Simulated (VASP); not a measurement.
Calculation: PBEsol GGA, VASP's PBE PAW potentials (set 64) (plane waves; VASP).

A VASP calculation is set up with these files.

INCAR:
```
SYSTEM  =  SrTe
PREC  =  Accurate; ENCUT  =  480; LREAL  =  .False.
LASPH  =  .True.
EDIFF  =  1E-6; NELM  =  100; ALGO  =  Normal
LMAXMIX  =  4
ISMEAR  =  0; SIGMA  =  0.05
GGA  =  PS
IBRION  =  2; NSW  =  60; ISIF  =  3
EDIFFG  =  -0.01
LWAVE  =  .False.; LCHARG  =  .False.
```

**POSCAR**
```
SrTe
1.0
  0.0000000000   3.3300000000   3.3300000000
  3.3300000000   0.0000000000   3.3300000000
  3.3300000000   3.3300000000   0.0000000000
Sr Te
1 1
Cart
  0.0000000000   0.0000000000   0.0000000000
  3.3300000000   3.3300000000   3.3300000000
```

File KPOINTS:
```
Regular mesh
0
Gamma
 6 6 6
```

POTCAR, in this order: Sr_sv Te (PBE.64 set). Program: vasp_std.

Output of the run:

File OUTCAR:
```
 ion  position               nearest neighbor table
   1  0.000  0.000  0.000-   2 3.33   2 3.33   2 3.33   2 3.33   2 3.33   2 3.33
   2  0.500  0.500  0.500-   1 3.33   1 3.33   1 3.33   1 3.33   1 3.33   1 3.33
  LATTYP: Found a face centered cubic cell.
 ALAT       =     6.6600000000
 Subroutine PRICEL returns:
 Original cell was already a primitive cell.
 Subroutine GETGRP returns: Found 48 space group operations
The static configuration has the point symmetry O_h .
The dynamic configuration has the point symmetry O_h .
 Subroutine INISYM returns: Found 48 space group operations
 Subroutine IBZKPT returns following result:
 Found     16 irreducible k-points:

 Following reciprocal coordinates:
            Coordinates               Weight
  0.000000  0.000000  0.000000      1.000000
  0.166667  0.000000  0.000000      8.000000
  0.333333  0.000000  0.000000      8.000000
  0.500000  0.000000  0.000000      4.000000
  0.166667  0.166667  0.000000      6.000000
  0.333333  0.166667  0.000000     24.000000
  0.500000  0.166667  0.000000     24.000000
 -0.333333  0.166667  0.000000     24.000000
 -0.166667  0.166667  0.000000     12.000000
  0.333333  0.333333  0.000000      6.000000
  0.500000  0.333333  0.000000     24.000000
 -0.333333  0.333333  0.000000     12.000000
  0.500000  0.500000  0.000000      3.000000
  0.500000  0.333333  0.166667     24.000000
 -0.333333  0.333333  0.166667     24.000000
 -0.333333  0.500000  0.166667     12.000000
   k-points           NKPTS =     16   k-points in BZ     NKDIM =     16   number of bands    NBANDS=     12
   number of dos      NEDOS =    301   number of ions     NIONS =      2
   total plane-waves  NPLWV =  46656
   dimension x,y,z NGX =    36 NGY =   36 NGZ =   36
   dimension x,y,z NGXF=    72 NGYF=   72 NGZF=   72
   ions per type =               1   1
   PREC   = accura    normal or accurate (medium, high low for compatibility)
   ISTART =      0    job   : 0-new  1-cont  2-samecut
...
```

File OSZICAR:
```
       N       E                     dE             d eps       ncg     rms          rms(c)
DAV:   1     0.661939799664E+02    0.66194E+02   -0.67229E+03   384   0.109E+03
DAV:   2    -0.457492266649E+01   -0.70769E+02   -0.66078E+02   468   0.194E+02
DAV:   3    -0.869558852169E+01   -0.41207E+01   -0.40902E+01   540   0.433E+01
DAV:   4    -0.894061160108E+01   -0.24502E+00   -0.24485E+00   620   0.913E+00
DAV:   5    -0.894254528289E+01   -0.19337E-02   -0.19336E-02   504   0.961E-01    0.159E+01
DAV:   6    -0.883793028313E+01    0.10461E+00   -0.18348E-01   480   0.252E+00    0.951E+00
DAV:   7    -0.883138840845E+01    0.65419E-02   -0.19617E-01   516   0.299E+00    0.869E-01
DAV:   8    -0.882959265764E+01    0.17958E-02   -0.25385E-02   472   0.812E-01    0.270E-01
DAV:   9    -0.882974953637E+01   -0.15688E-03   -0.87769E-04   496   0.238E-01    0.899E-02
DAV:  10    -0.882982745597E+01   -0.77920E-04   -0.85212E-05   496   0.660E-02    0.181E-02
DAV:  11    -0.882983508981E+01   -0.76338E-05   -0.10295E-05   528   0.232E-02    0.203E-02
DAV:  12    -0.882983512037E+01   -0.30564E-07   -0.61127E-07   324   0.597E-03
   1 F= -.88298351E+01 E0= -.88298351E+01  d E =-.882984E+01
       N       E                     dE             d eps       ncg     rms          rms(c)
DAV:   1    -0.887286799217E+01   -0.43033E-01   -0.96448E-01   448   0.744E+00    0.149E+00
DAV:   2    -0.884384474686E+01    0.29023E-01   -0.79008E-02   500   0.233E+00    0.745E-01
DAV:   3    -0.883245151408E+01    0.11393E-01   -0.25636E-02   648   0.106E+00    0.551E-01
DAV:   4    -0.883267787156E+01   -0.22636E-03   -0.19279E-03   700   0.276E-01    0.293E-01
DAV:   5    -0.883300328337E+01   -0.32541E-03   -0.20422E-03   636   0.245E-01    0.335E-02
DAV:   6    -0.883300058187E+01    0.27015E-05   -0.35007E-05   448   0.446E-02    0.248E-02
DAV:   7    -0.883299674491E+01    0.38370E-05   -0.79360E-06   608   0.166E-02    0.686E-03
DAV:   8    -0.883299660341E+01    0.14149E-06   -0.30869E-07   288   0.507E-03
   2 F= -.88329966E+01 E0= -.88329966E+01  d E =-.316148E-02
       N       E                     dE             d eps       ncg     rms          rms(c)
DAV:   1    -0.883370028584E+01   -0.70354E-03   -0.15474E-02   448   0.948E-01    0.204E-01
DAV:   2    -0.883324826467E+01    0.45202E-03   -0.13041E-03   496   0.293E-01    0.990E-02
DAV:   3    -0.883307070931E+01    0.17756E-03   -0.33083E-04   664   0.122E-01    0.802E-02
DAV:   4    -0.883306319989E+01    0.75094E-05   -0.53164E-05   716   0.439E-02    0.439E-02
DAV:   5    -0.883306466421E+01   -0.14643E-05   -0.36139E-05   640   0.331E-02    0.609E-03
DAV:   6    -0.883306461259E+01    0.51629E-07   -0.56450E-07   292   0.598E-03
   3 F= -.88330646E+01 E0= -.88330646E+01  d E =-.322949E-02
```

File OUTCAR:
```
------------------------ aborting loop because EDIFF is reached ----------------------------------------
  FORCE on cell =-STRESS in cart. coord.  units (eV):
  Direction    XX          YY          ZZ          XY          YZ          ZX
  --------------------------------------------------------------------------------------
  Total       -0.0012632     -0.0012632     -0.0012632      0.0000000      0.0000000      0.0000000
  in kB       -0.0279598     -0.0279598     -0.0279598      0.0000000      0.0000000      0.0000000
  external PRESSURE =      -0.0279598 kB  Pullay stress =       0.0000000 kB
  volume of cell :       72.38
      direct lattice vectors                 reciprocal lattice vectors
     0.000000000  3.307762921  3.307762921    -0.151159564  0.151159564  0.151159564
     3.307762921  0.000000000  3.307762921     0.151159564 -0.151159564  0.151159564
     3.307762921  3.307762921 -0.000000000     0.151159564  0.151159564 -0.151159564
 POSITION                                       TOTAL-FORCE (eV/Angst)
 -----------------------------------------------------------------------------------
      0.00000      0.00000      0.00000        -0.000000      0.000000     -0.000000
      3.30776      3.30776      3.30776         0.000000     -0.000000      0.000000
 -----------------------------------------------------------------------------------
    total drift:                                0.000000      0.000000      0.000000
  FREE ENERGIE OF THE ION-ELECTRON SYSTEM (eV)
  ---------------------------------------------------
  free  energy   TOTEN  =        -8.8330646126 eV

  energy  without entropy=       -8.8330646126  energy(sigma->0) =       -8.83306461

 reached required accuracy - stopping structural energy minimisation
```
(Selected blocks of OUTCAR.)

CONTCAR:
```
SrTe
   1.00000000000000
     0.0000000000000000    3.3077629205203882    3.3077629205203882
     3.3077629205203882    0.0000000000000000    3.3077629205203882
     3.3077629205203882    3.3077629205203882   -0.0000000000000000
  Sr              Te
     1     1
Direct
     0.0000000000000000    0.0000000000000000    0.0000000000000000
     0.5000000000000000    0.5000000000000000    0.5000000000000000
```

The compound is SrTe in the rock salt structure. This run relaxes it. Symmetry was kept, so distortions that lower it aren't found.
